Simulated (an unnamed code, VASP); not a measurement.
# Pb (zigzag Pb chain) in two plane-wave programs, part 2 of 2

Aim: how closely do two programs agree when they are given the same cell, functional and k mesh? The structure shown is the start of the unnamed-code relaxation below; VASP solves that cell, so the two are compared at the walk's first step. Other levels of theory on this material are compared in a session of their own.

VASP 6.6.1 and the unnamed code.

So far. Step 4 (Side by side): The forces differ by 13 meV/Å r.m.s., which is 4.0 % of the r.m.s. force of 0.320 eV/Å (both taken over all components). Moments aren't recorded for both runs of this pair, so they may hold unlike magnetic states.

### Step 5. The unnamed code: relaxation, PBEsol

Level of this step: the unnamed code beside VASP: Kohn-Sham DFT, plane waves, PBEsol (unnamed code).

The two programs are compared at the cell with which this relaxation starts, whose forces are those of its first step.

The structure compared here is the start of the unnamed-code relaxation; VASP solves that cell, so the two are compared at the walk's first step.

Contents of input.yaml:

```yaml
crystal:
  lattice:
    - [9.0, 0.0, 0.0]
    - [0.0, 7.5, 0.0]
    - [0.0, 0.0, 4.8985932452]
  atoms:
    - { symbol: Pb, position: [0.427649216, 0.5, 0.0], spin: 0.5 }
    - { symbol: Pb, position: [0.572350784, 0.5, 0.5], spin: 0.5 }
magnetization:
  spin_polarized: true
kpoints:
  mp_grid: { grid: [1, 1, 17] }
scf:
  occupations: { method: fermi_dirac, width: 0.05 }
hamiltonian:
  xc: pbesol
relax:
  cell: { fix: [a, b, alpha, beta, gamma] }
  max_steps: 60
```

Started as:

```console
> dft run input.yaml --threads 4 --pin off --max-ram 8192MiB --backend cpu --events-out ev --progress --plain --runs-dir out
```

Numbers of over 12 decimals in the logs are rounded to 6 here.

Output:

```text
[...]
Crystal: 2 atoms, lattice volume = 330.655 Å³
Basis set: ecut = 420 eV, 6439 PW (Γ), exchange–correlation on 128×108×72 points (8 copies of the dense FFT grid, shifted against one another)
Bands: 19, of which v1, the nominal top of the filled ones, is band 14 counted from 1 (13 counted from 0)
Symmetry: 8 space group operations
[...]
0.000000       0.262481       0.000000
        0.000000       0.000000      -0.002417
  P = ⅓ Tr σ = 0.1135 GPa (1.135 kbar)
--- Relaxed structure (5 steps of the walk, 4 accepted, 1 SCFs on fresh bases) ---
[...]
cell:  # Å, volume = 323.7908 Å³
    - [9.0, 0, 0]
    - [0, 7.5, 0]
    - [0, 0, 4.796901]
  atoms:
    - { symbol: Pb, position: [0.413923, 0.500000, 0] }
    - { symbol: Pb, position: [0.586077, 0.500000, 0.500000] }
[key lines of the parts left out:]
SCF converged after 5 iterations
Magnetization: -0.0000 μB (14.0000 up, 14.0000 down)
Free energy (F): -23507.318946 eV
Fermi energy:    -1.263300 eV
```

Wall time 8.5 s (4 threads of Intel Xeon 6975P-C (Granite Rapids), shared host).

### Step 6. VASP: single point, PBEsol, start cell

The same cell, functional, mesh and smearing now go to VASP, with its own data sets.

Contents of INCAR:

```
SYSTEM = Pb
PREC = Accurate
ENCUT = 400
EDIFF = 1E-06
NELM = 200
ISMEAR = -1
SIGMA = 0.05
LREAL = .FALSE.
ALGO = Normal
GGA = PS
NBANDS = 21
ISPIN = 2
MAGMOM = -0 -0
LORBIT = 11
LWAVE = .FALSE.
LCHARG = .FALSE.
ISIF = 2
LASPH = .TRUE.
GGA_COMPAT = .FALSE.
KPAR = 2
```

Contents of POSCAR:

```
Pb
1.0
    9.0000000000      0.0000000000      0.0000000000
    0.0000000000      7.5000000000      0.0000000000
    0.0000000000      0.0000000000      4.8985930000
Pb
2
Direct
    0.4276492222      0.5000000000      0.0000000000
    0.5723507778      0.5000000000      0.5000001021
```

Contents of KPOINTS:

```
Automatic mesh
0
Gamma
1 1 17
0 0 0
```

The projector-augmented-wave data sets are Pb_d (PBE family, release 64).

Started as:

```console
> mpirun -np 2 vasp_std
```

Output:

```text
[banner, memory and clock lines left out]
running    2 mpi-ranks, on    1 nodes
[...]
|                                                                             |
|               ----> ADVICE to this user running VASP <----                  |
|                                                                             |
|     You enforced a specific xc type in the INCAR file but a different       |
|     [... a line on the potential file left out ...]
|     I HOPE YOU KNOW WHAT YOU ARE DOING!                                     |
|                                                                             |

 LDA part: xc-table for (Slater+PW92), standard interpolation
 POSCAR, INCAR and KPOINTS ok, starting setup
[...]
entering main loop
       N       E                     dE             d eps       ncg     rms          rms(c)
DAV:   1     0.246512641907E+03    0.24651E+03   -0.10268E+04   860   0.836E+02
DAV:   2     0.151913202553E+02   -0.23132E+03   -0.22861E+03   821   0.310E+02
DAV:   3    -0.473777529282E+01   -0.19929E+02   -0.19885E+02   924   0.119E+02
DAV:   4    -0.548410376992E+01   -0.74633E+00   -0.74610E+00   864   0.336E+01
[...]
DAV:  17    -0.536298472963E+01   -0.24530E-05   -0.35299E-07   615   0.389E-03    0.570E-04
DAV:  18    -0.536298573049E+01   -0.10009E-05   -0.10014E-07   655   0.199E-03    0.255E-04
DAV:  19    -0.536298613162E+01   -0.40113E-06   -0.29669E-08   591   0.105E-03
   1 F= -.53629861E+01 E0= -.53590609E+01  d E =-.785056E-02  mag=    -0.0000
```

OUTCAR, selected parts (step 6):

```text
  Total        1.0507890      0.5305581      1.2582342      0.0000000      0.0000000      0.0000000
  in kB        5.0915613      2.5708009      6.0967296      0.0000000      0.0000000      0.0000000
  external PRESSURE =       4.5863639 kB  Pullay stress =       0.0000000 kB

 POSITION                                       TOTAL-FORCE (eV/Angst)
 -----------------------------------------------------------------------------------
      3.84884      3.75000      0.00000        -0.727948      0.000000      0.000000
      5.15116      3.75000      2.44930         0.727948      0.000000      0.000000
 -----------------------------------------------------------------------------------
    total drift:                                0.000227     -0.000000     -0.000327

  FREE ENERGIE OF THE ION-ELECTRON SYSTEM (eV)
  ---------------------------------------------------
  free  energy   TOTEN  =        -5.3629861316 eV

  energy  without entropy=       -5.3551355718  energy(sigma->0) =       -5.35906085

 magnetization (x)
# of ion       s       p       d       tot
------------------------------------------
    1        0.000   0.000   0.000   0.000
    2        0.000   0.000   0.000   0.000
--------------------------------------------------
tot          0.000   0.000   0.000   0.000

[... 2 parts as in an earlier step ...]

[... 1 further part left out ...]
[key lines of the parts left out:]
E-fermi :  -1.9742
```

### Step 7. Differences

What differs besides the data sets and the points named for the pairs above, as far as they apply: the unnamed code makes its cores anew for this functional, VASP keeps those of its PBE data sets. Total energies have different zeros and are not compared.

Forces (eV/Å; atoms numbered as in POSCAR):

```
atom       unnamed x, y, z          VASP x, y, z
 Pb1  -0.727, 0.000, 0.000  -0.728, 0.000, 0.000
 Pb2   0.727, 0.000, 0.000   0.728, 0.000, 0.000
```

The forces differ by 0.7 meV/Å r.m.s., which is 0.2 % of the r.m.s. force of 0.420 eV/Å (both taken over all components). Moments aren't recorded for both runs of this pair, so they may hold unlike magnetic states.

### Step 8. What came out

```json
{"r.m.s. force difference (single point, LDA, start cell)": "4.0 % of the r.m.s. force", "r.m.s. force difference (single point, PBEsol, start cell)": "0.16 % of the r.m.s. force"}
```

**Reading.** The r.m.s. force difference is 4.0 % of the r.m.s. force (single point, LDA, start cell), beyond the 3 % picked in this series as the mark of a large difference. What causes the difference of the single point, LDA, start cell pair stays open here. 8 further pairs of this series are not shown here. Such differences can come from data sets, numerical settings and the points named under the comparisons, not from the functional's error against experiment.

[Lines on the potential files, build, host, timing and source positions are cut from VASP's logs without a mark.]

[Logs are printed without paths, hosts, clocks, repeated set-up lines and the standing remarks that a program may print on its own settings, such as how far it seeks lower states.]

[Hosts, paths, dates, database ids (printed as entryN), source tags and the programs' standing remarks are cut or masked in the printed files.]

[VASP runs that did not converge can be left out without a line of their own.]
